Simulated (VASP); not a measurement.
A convergence study with VASP on Pd (fcc): a few settings are varied, all else stays as given below, so the limit is that of these other settings. The cell's lengths are 1 % over those of the tabulated start, so it is off equilibrium.

```
Pd
1.0
    0.00000     1.96445     1.96445
    1.96445     0.00000     1.96445
    1.96445     1.96445     0.00000
Pd
1
Direct
  0.00000   0.00000   0.00000
```

Method: PBE GGA, VASP's PBE PAW potentials (set 64) (plane waves; VASP 6.6.1). The last row used: ADDGRID = .TRUE., 500 eV cut-off, 18×18×18 Γ-centred mesh, first-order Methfessel-Paxton smearing of 0.10 eV, potentials Pd.

| setting | E (eV/atom) | pressure (GPa) | plane waves |
|---|---|---|---|
| ADDGRID = unset, ENCUT = 200, PREC = Low | -5.0716 | -58.07 | 113 |
| ADDGRID = unset, ENCUT = 200, PREC = Normal | -5.0714 | -58.08 | 113 |
| ADDGRID = .TRUE., ENCUT = 200, PREC = Normal | -5.0714 | -58.08 | 113 |
| ADDGRID = .TRUE., ENCUT = 200, PREC = Accurate | … | … | 113 |
| ADDGRID = unset, ENCUT = 300, PREC = Low | -5.2248 | 1.36 | 190 |
| ADDGRID = unset, ENCUT = 300, PREC = Normal | -5.2239 | … | 190 |
| ADDGRID = .TRUE., ENCUT = 300, PREC = Normal | -5.2239 | 1.29 | 190 |
| ADDGRID = .TRUE., ENCUT = 300, PREC = Accurate | -5.2239 | 1.27 | 190 |
| ADDGRID = unset, ENCUT = 400, PREC = Low | -5.2197 | 1.04 | 291 |
| ADDGRID = unset, ENCUT = 400, PREC = Normal | -5.2187 | 0.98 | 291 |
| ADDGRID = .TRUE., ENCUT = 400, PREC = Normal | -5.2187 | 0.98 | 291 |
| ADDGRID = .TRUE., ENCUT = 400, PREC = Accurate | -5.2187 | 0.97 | 291 |
| ADDGRID = unset, ENCUT = 500, PREC = Low | -5.2192 | 1.43 | 397 |
| ADDGRID = unset, ENCUT = 500, PREC = Normal | -5.2189 | 1.42 | 397 |
| ADDGRID = .TRUE., ENCUT = 500, PREC = Normal | -5.2189 | 1.42 | 397 |
| ADDGRID = .TRUE., ENCUT = 500, PREC = Accurate | -5.2189 | 1.42 | 397 |

Problem. Some entries are withheld; supply them.

Solution. 
- ADDGRID = unset, ENCUT = 300, PREC = Normal, pressure (GPa): 1.30
- ADDGRID = .TRUE., ENCUT = 200, PREC = Accurate, E (eV/atom): -5.0652
- ADDGRID = .TRUE., ENCUT = 200, PREC = Accurate, pressure (GPa): -57.97

Left out are rungs that failed or repeat a setting and relaxations that didn't move; long series are thinned to 24 rows.

The compound is Pd in the fcc structure. The cell was not relaxed at this level.
